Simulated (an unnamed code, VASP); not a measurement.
# Cd3SeS2: VASP beside the unnamed code, part 2 of 2

Wanted: the spread between two codes on one cell, functional and k mesh. The cell is generated by rule, not measured, and may not be a known phase. The cell is taken from a series of runs on this material, whose earlier steps may have relaxed, scaled, displaced or heated it; both programs get it as it stands.

VASP 6.6.1 and the unnamed code.

So far: Starting point; VASP: relaxation of cell and atoms, PBEsol.

The structure was built from a prototype and need not be the compound's stable phase.

## 3. The unnamed code: relaxation of cell and atoms, PBEsol

Level of this step: the unnamed code beside VASP: Kohn-Sham DFT, plane waves, PBEsol (unnamed code).

The unnamed code runs on its default PAW (the set named soft_2) files.

The same cell, functional and mesh now go to the unnamed code, which takes its cutoff from its data sets.

The input, input.yaml:

```yaml
crystal:
  lattice:
    - [2.9571597159, 2.9571597159, 0.0]
    - [-2.9571597159, 2.9571597159, 0.0]
    - [2.9571597159, 0.0, 8.8468684322]
  atoms:
    - { symbol: Cd, position: [-0.0055804599, 0.0055804599, 0.0111609199] }
    - { symbol: Cd, position: [0.3333333333, 0.6666666667, 0.3333333333] }
    - { symbol: Cd, position: [0.6722471266, 0.3277528734, 0.6555057468] }
    - { symbol: S, position: [0.4138171506, 0.0861828494, 0.1723656987] }
    - { symbol: S, position: [0.752849516, 0.747150484, 0.4943009679] }
    - { symbol: Se, position: [0.0833333333, 0.4166666667, 0.8333333333] }
kpoints:
  mp_grid: { grid: [8, 8, 8] }
hamiltonian:
  xc: pbesol
scf:
  occupations: { method: fixed }
output:
  forces: true
  stress: true
  eigenvalues: true
  write_density: true
  write_potential: true
  elf: true
  volumetric_format: npy
relax:
  adjacent_minimum: "off"
  f_tol: 0.001
  max_steps: 60
  cell: { stress_tol: 0.01 }
```

Started as:

```console
$ dft run input.yaml --threads 4 --pin off --max-ram 14336MiB --backend cpu --events-out ev --progress --plain --runs-dir out
```

Numbers of over 12 decimals in the logs are rounded to 6 here.

The log of the run:

```text
Engine: dft, aarch64-unknown-linux-gnu
Pseudopotentials: kind: paw
Pseudopotential: Cd, paw, valence charge 20, recommended cutoff 420 eV (normal), Cd.paw
Pseudopotential: S, paw, valence charge 6, recommended cutoff 420 eV (normal), S.paw
Pseudopotential: Se, paw, valence charge 16, recommended cutoff 420 eV (normal), Se.paw
Functional definition: PBEsol
  exchange = pbesol_x
  correlation = pbesol_c
Crystal: 6 atoms, lattice volume = 154.728 Å³
Basis set: ecut = 420 eV, 3001 PW (Γ), exchange–correlation on 60×60×128 points (8 copies of the dense FFT grid, shifted against one another)
Bands: 53, of which v1, the nominal top of the filled ones, is band 44 counted from 1 (43 counted from 0)
Symmetry: 8 space group operations
Space group: I-4m2 (ITA 119), of the structure as read, at distance tolerance 5.4e-5 Å
k-points: 59 of 512 (time reversal used)
Non-local potential: Cd, projectors of the file, l = 0: 3, l = 1: 2, l = 2: 2, l = 3: 1
Non-local potential: S, projectors of the file, l = 0: 2, l = 1: 2, l = 2: 2
Non-local potential: Se, projectors of the file, l = 0: 2, l = 1: 2, l = 2: 3, l = 3: 1
PAW form: soft (Blöchl's): semilocal exchange-correlation on the pseudo side does not see the compensation charge
PAW frozen core: Cd, regenerated for the run's functional, and the local potential with it (the file was generated under x = pbe(κ = 0.804, μ = 0.219515), c = pbe(β = 0.066725))
PAW frozen core: S, regenerated for the run's functional, and the local potential with it (the file was generated under x = pbe(κ = 0.804, μ = 0.219515), c = pbe(β = 0.066725))
PAW frozen core: Se, regenerated for the run's functional, and the local potential with it (the file was generated under x = pbe(κ = 0.804, μ = 0.219515), c = pbe(β = 0.066725))
PAW one-centre angular grid: Cd, 590 points (default); XC on 64 Gauss nodes
PAW one-centre angular grid: S, 110 points (default); XC on 64 Gauss nodes
PAW one-centre angular grid: Se, 590 points (default); XC on 64 Gauss nodes
Initial density: superposition of atomic densities (neutral atoms: chi_scale 0, normalization atom), corrected by the library's trained network
Initial wavefunctions: pseudopotential atomic-orbital guess
Functional: x = pbesol(κ = 0.804, μ = 0.123457), c = pbesol(β = 0.046)
SCF iter   1: F=—  HF=-31749.843094 eV  |F-HF|=—  |Δ(HF+E_count)|=         —  Δρ=4.97e-3  dr2=5.08e-2  ethr=1.77e-3  ⟨swp⟩=5.0  Hψ=9356  notcnv=0  defer=395
preconditioner: auto → Resta (q_TF=auto, 2.483 Å⁻¹)  ε∞=4.6  [insulator: Δε(μ)=0.727 eV  Ē_g=11.490 eV  n_scr=42 (ndim 8)  ℏωp=21.9 eV  f_vac=0.157  ε∞_Penn≈4.6]
SCF iter   2: F=—  HF=-31749.830617 eV  |F-HF|=—  |Δ(HF+E_count)|=   1.25e-2  Δρ=1.88e-3  dr2=8.76e-3  ethr=5.78e-5  ⟨swp⟩=3.0  Hψ=5310  notcnv=0  defer=413
SCF iter   3: F=—  HF=-31749.828573 eV  |F-HF|=—  |Δ(HF+E_count)|=   2.04e-3  Δρ=5.03e-4  dr2=5.70e-4  ethr=9.96e-6  ⟨swp⟩=2.0  Hψ=4555  notcnv=0  defer=413
SCF iter   4: F=—  HF=-31749.828708 eV  |F-HF|=—  |Δ(HF+E_count)|=   1.35e-4  Δρ=2.10e-4  dr2=1.03e-4  ethr=6.47e-7  ⟨swp⟩=2.1  Hψ=4655  notcnv=0  defer=413
SCF iter   5: F=—  HF=-31749.828788 eV  |F-HF|=—  |Δ(HF+E_count)|=   7.96e-5  Δρ=6.92e-5  dr2=1.13e-5  ethr=1.17e-7  ⟨swp⟩=2.0  Hψ=4819  notcnv=0  defer=201
SCF iter   6: F=—  HF=-31749.828791 eV  |F-HF|=—  |Δ(HF+E_count)|=   2.71e-6  Δρ=3.03e-5  dr2=1.47e-6  ethr=1.29e-8  ⟨swp⟩=2.0  Hψ=4819  notcnv=0  defer=201
SCF iter   7: F=—  HF=-31749.828792 eV  |F-HF|=—  |Δ(HF+E_count)|=   1.31e-6  Δρ=9.67e-6  dr2=1.23e-7  ethr=1.67e-9  ⟨swp⟩=2.0  Hψ=4817  notcnv=0  defer=201
SCF iter   8: F=-31749.828792 eV  HF=-31749.828792 eV  |F-HF|=1.61e-8  |Δ(HF+E_count)|=   2.57e-7  Δρ=2.00e-6  dr2=6.06e-9  ethr=1.14e-10  ⟨swp⟩=14.5  Hψ=22338  notcnv=0
SCF 1 converged in 8 iterations: F = -31749.828792 eV  dr2 = 6.06e-9
  greatest PAW one-centre occupation: 1.000 electrons in one spin orbital (limit 2), on the Cd atom at site 2 (counted from 0), in its partial waves of l = 0
relax step   1: F+E_penalty+E_count = -31749.82879226 eV  Δ(F+E_penalty+E_count) = +0.000e0 eV  max|allowed force component| = 5.407e-3 eV/Å  Δτ_max = 0.0000 Å  P = +0.011 GPa  Ω = 154.728 Å³  (8 SCF iters, dr2 threshold 1.00e-7 eV, accepted)
[...]
relax step   3: F+E_penalty+E_count = -31749.82881246 eV  Δ(F+E_penalty+E_count) = -8.480e-6 eV  max|allowed force component| = 1.021e-3 eV/Å  Δτ_max = 0.0004 Å  P = -0.003 GPa  Ω = 154.763 Å³  energy of the carried Pulay correction = -5.160e-6 eV  (5 SCF iters, dr2 threshold 5.20e-10 eV, accepted)
[...]
relax step   4: F+E_penalty+E_count = -31749.82881431 eV  Δ(F+E_penalty+E_count) = -1.855e-6 eV  max|allowed force component| = 1.908e-5 eV/Å  Δτ_max = 0.0002 Å  P = -0.000 GPa  Ω = 154.757 Å³  energy of the carried Pulay correction = -4.203e-6 eV  (5 SCF iters, dr2 threshold 6.51e-11 eV, accepted)
[...]
relax step   5: F+E_penalty+E_count = -31749.82881267 eV  Δ(F+E_penalty+E_count) = +1.642e-6 eV  max|allowed force component| = 1.910e-5 eV/Å  Δτ_max = 0.0000 Å  P = +0.000 GPa  Ω = 154.757 Å³  stress off target by 5.76e-5 GPa  SCF on the basis re-selected at this cell (its energy is not comparable with the rows above)  (5 SCF iters)
basis re-selected at this cell: Δ(F+E_penalty+E_count) = +1.642e-6 eV, ΔP = +0.000 GPa vs the last step (what re-selecting the basis moved, of the pressure what is left beyond the Pulay correction that the steps carried, after the strain that the cell walked since its last selection, with what the two solves' SCF thresholds leave and, on support functions, any second-order correction that the steps lacked; it is no m [...]
SCF converged after 5 iterations
Free energy (F): -31749.828813 eV
Harris-Foulkes:  -31749.828813 eV  (|F-HF|=0.00e0)
Internal energy: -31749.828813 eV  (E = F + TS)
E sigma→0 (E₀):  -31749.828813 eV
Fermi energy:    7.101103 eV
--- Per-component energies (eV) ---
  E_band       = -1908.648201
  E_kinetic    = 1846.154400
  E_local      = -14628.956291  (includes V_loc(G=0)·N_el)
  E_nonlocal   = -425.296269
  E_hartree    = 6822.817348
  E_xc         = -821.078551
  E_vxc        = -934.813426  (∫ρ·V_xc dr)
  E_paw        = -15078.168617  (= ΣΔE_a)
  E_vpaw       = -1411.370863  (= ΣTr[D̂ρ^β])
  E_aug_tail   = -0.000531  (compensation charges beyond the density's cutoff)
  E_ewald      = -9467.458528
  E_core_change = 2.158228  (= ΣΔE_core)
  E_smearing   = -0.000000  (= −TS)
  E_closure    = -0.000000  (closes the sum)
  Σ components = -31749.828813   (vs F -31749.828813, Δ=0.00e0)
--- Forces (eV/Å), atoms counted from 1 ---
  atom   1  Cd    -0.00000000    -0.00000000     0.00001910
  atom   2  Cd    -0.00000000    -0.00000000    -0.00000000
  atom   3  Cd    -0.00000000    -0.00000000    -0.00001910
  atom   4  S      0.00000000     0.00000000    -0.00001834
  atom   5  S      0.00000000     0.00000000     0.00001834
  atom   6  Se     0.00000000     0.00000000     0.00000000
  max |Σ_I F_I| component: 2.78e-17 eV/Å
--- Stress (GPa, compression-positive) ---
        0.000057      -0.000000      -0.000000
       -0.000000       0.000057      -0.000000
       -0.000000      -0.000000      -0.000058
  P = ⅓ Tr σ = 0.0000 GPa (0.000 kbar)
--- Band table (eV; the first three rows and the last of 59) ---
  k-point 0: bands = [... 40 lower, 5.7168, 7.0479, 7.1011, 7.1011, 7.8781, 10.5712, 10.7215, 11.0972, ... 5 higher]
  k-point 1: bands = [... 40 lower, 5.8160, 6.8031, 7.0630, 7.0630, 8.1382, 10.4986, 10.6837, 11.1129, ... 5 higher]
  k-point 2: bands = [... 40 lower, 6.0104, 6.3712, 6.9566, 6.9566, 8.6126, 10.3651, 10.5050, 11.1157, ... 5 higher]
  k-point 58: bands = [... 40 lower, 4.9244, 5.0517, 5.1019, 5.1913, 10.5214, 10.7823, 11.3364, 11.3726, ... 5 higher]
--- Relaxed structure (4 steps of the walk, 4 accepted, 1 SCFs on fresh bases) ---
  F+E_penalty+E_count = -31749.82881267 eV   max|allowed force component| = 1.910e-5 eV/Å   (the final SCF, on the basis selected at the relaxed cell)
  cell:  # Å, volume = 154.7567 Å³
    - [2.955529, 2.955529, 0]
    - [-2.955529, 2.955529, 0]
    - [2.955529, 0, 8.858268]
  atoms:
    - { symbol: Cd, position: [-0.00561736, 0.00561736, 0.011235] }
    - { symbol: Cd, position: [0.333333, 0.666667, 0.333333] }
    - { symbol: Cd, position: [0.672284, 0.327716, 0.655432] }
    - { symbol: S, position: [0.413797, 0.086203, 0.172407] }
    - { symbol: S, position: [0.752870, 0.747130, 0.494260] }
    - { symbol: Se, position: [0.083333, 0.416667, 0.833333] }
```

Elapsed: 55 s, on 4 threads of Arm Neoverse V2, shared host; peak memory 0.71 GiB.

## 4. Comparison

Known differences besides the potentials themselves: fixed occupations in the unnamed code, narrow Gaussian smearing in VASP; the data sets hold 88 valence electrons in the unnamed code (on its default PAW (the set named soft_2) files) and 54 in VASP; the cutoff is 420 eV in the unnamed code and 500 eV in VASP; the unnamed code makes its cores anew for this functional, VASP keeps those of its PBE data sets; the unnamed code adds a Pulay correction to the stress that steers its cell, VASP none. Total energies have different zeros and are not compared.

The two programs side by side:

| quantity | unnamed code | VASP | difference |
| --- | --- | --- | --- |
| volume (Å³) | 154.76 | 155.75 | -0.64 % |
| edge a after relaxation, in the typed setting (Å) | 4.180 | 4.191 | -0.27 % |
| edge c after relaxation, in the typed setting (Å) | 9.338 | 9.349 | -0.12 % |

## 5. What came out

```json
{
 "difference in volume (relaxation of cell and atoms, PBEsol)": "-0.64 %"
}
```

**Reading.** The difference in volume is -0.64 % (relaxation of cell and atoms, PBEsol), within the 1.2 % picked in this series as the mark of a large difference, as far as the stopping tolerances let one tell. The data sets hold unlike numbers of valence electrons (88 in the unnamed code and 54 in VASP), so part of the differences may come from the potentials. Such differences can come from data sets, numerical settings and the points named under the comparisons, not from the functional's error against experiment.

[Lines on the potential files, build, host, timing and source positions are cut from VASP's logs without a mark.]

[Logs are printed without paths, hosts, clocks, repeated set-up lines and the standing remarks that a program may print on its own settings, such as how far it seeks lower states.]

[Hosts, paths, dates, database ids (printed as entryN), source tags and the programs' standing remarks are cut or masked in the printed files.]

[VASP runs that did not converge can be left out without a line of their own.]
